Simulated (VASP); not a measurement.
OSZICAR of a VASP run on Dy (space group P6_3/mmc):

### OSZICAR
```
       N       E                     dE             d eps       ncg     rms          rms(c)
DAV:   1     0.230328569774E+03    0.23033E+03   -0.11069E+04  3613   0.273E+03
DAV:   2     0.259978715136E+02   -0.20433E+03   -0.19045E+03  3261   0.298E+02
DAV:   3    -0.730062073977E+01   -0.33298E+02   -0.31380E+02  3669   0.108E+02
DAV:   4    -0.141162114116E+02   -0.68156E+01   -0.66888E+01  5437   0.411E+01
DAV:   5    -0.144571090242E+02   -0.34090E+00   -0.33940E+00  4403   0.113E+01    0.340E+01
DAV:   6    -0.370554192089E+02   -0.22598E+02   -0.12334E+02  3071   0.169E+02    0.170E+02
DAV:   7    -0.234781467854E+02    0.13577E+02   -0.79828E+00  3440   0.244E+01    0.123E+02
DAV:   8    -0.185712305074E+02    0.49069E+01   -0.62819E+01  3352   0.496E+01    0.447E+01
DAV:   9    -0.176399261466E+02    0.93130E+00   -0.32027E+00  4872   0.121E+01    0.694E+01
DAV:  10    -0.201908596135E+02   -0.25509E+01   -0.11830E+00  4174   0.169E+01    0.569E+01
DAV:  11    -0.175563614661E+02    0.26345E+01   -0.61043E-01  3363   0.169E+01    0.412E+01
DAV:  12    -0.157699878823E+02    0.17864E+01   -0.10401E+00  3822   0.174E+01    0.221E+01
DAV:  13    -0.155723497571E+02    0.19764E+00   -0.16164E+00  3784   0.138E+01    0.886E+00
DAV:  14    -0.158189987408E+02   -0.24665E+00   -0.27777E-01  4654   0.367E+00    0.109E+01
DAV:  15    -0.158761683274E+02   -0.57170E-01   -0.64893E-02  4593   0.219E+00    0.103E+01
DAV:  16    -0.158088492780E+02    0.67319E-01   -0.64578E-02  3493   0.665E+00    0.578E+00
DAV:  17    -0.157668103406E+02    0.42039E-01   -0.18232E-01  3716   0.511E+00    0.439E+00
DAV:  18    -0.157597032804E+02    0.71071E-02   -0.22074E-02  4400   0.190E+00    0.363E+00
DAV:  19    -0.157608708208E+02   -0.11675E-02   -0.45086E-03  4657   0.638E-01    0.351E+00
DAV:  20    -0.157575716300E+02    0.32992E-02   -0.11405E-03  4788   0.462E-01    0.309E+00
DAV:  21    -0.157568229889E+02    0.74864E-03   -0.78577E-03  4104   0.139E+00    0.131E+00
DAV:  22    -0.157627497168E+02   -0.59267E-02   -0.39675E-03  3986   0.823E-01    0.131E+00
DAV:  23    -0.157620609138E+02    0.68880E-03   -0.31575E-03  4359   0.616E-01    0.785E-01
DAV:  24    -0.157622344583E+02   -0.17354E-03   -0.43876E-04  4676   0.285E-01    0.641E-01
DAV:  25    -0.157617425765E+02    0.49188E-03   -0.56245E-04  3893   0.363E-01    0.524E-01
DAV:  26    -0.157619576394E+02   -0.21506E-03   -0.29999E-04  4555   0.225E-01    0.517E-01
DAV:  27    -0.157619898782E+02   -0.32239E-04   -0.80161E-05  4570   0.131E-01    0.426E-01
DAV:  28    -0.157619882483E+02    0.16300E-05   -0.55282E-05  3998   0.128E-01    0.273E-01
DAV:  29    -0.157619949719E+02   -0.67237E-05   -0.17606E-05  4496   0.389E-02    0.243E-01
DAV:  30    -0.157619965021E+02   -0.15302E-05   -0.44560E-06  3226   0.254E-02    0.146E-01
DAV:  31    -0.157619995885E+02   -0.30863E-05   -0.62759E-06  2668   0.249E-02    0.873E-02
DAV:  32    -0.157620039419E+02   -0.43535E-05   -0.33255E-06  2815   0.292E-02    0.542E-02
DAV:  33    -0.157620029339E+02    0.10080E-05   -0.13599E-06  1777   0.155E-02    0.372E-02
DAV:  34    -0.157620024646E+02    0.46929E-06   -0.52125E-07  1796   0.765E-03
   1 F= -.15762002E+02 E0= -.15555158E+02  d E =-.413689E+00  mag=     9.5759
```

Task: Which electronic solver shows in the log?

Result: It is blocked Davidson (ALGO = Normal, or the opening steps of other solvers). The INCAR had ALGO = Normal.

Task: How was spin treated?

Result: Collinear spin (ISPIN = 2): the summary line carries one mag value, 9.58 μB in the cell.

Task: Can the final energy be trusted as converged?

Result: Self-consistency was reached. It stopped with EDIFF = 1E-6, NELM = 100 (PBE GGA, plane waves, VASP's PBE PAW potentials (set 64)).  The run has a spin-polarised start.

The structure comes from a computed database's Dy entry; how it stands against other phases isn't given here. The cell was not relaxed at this level.
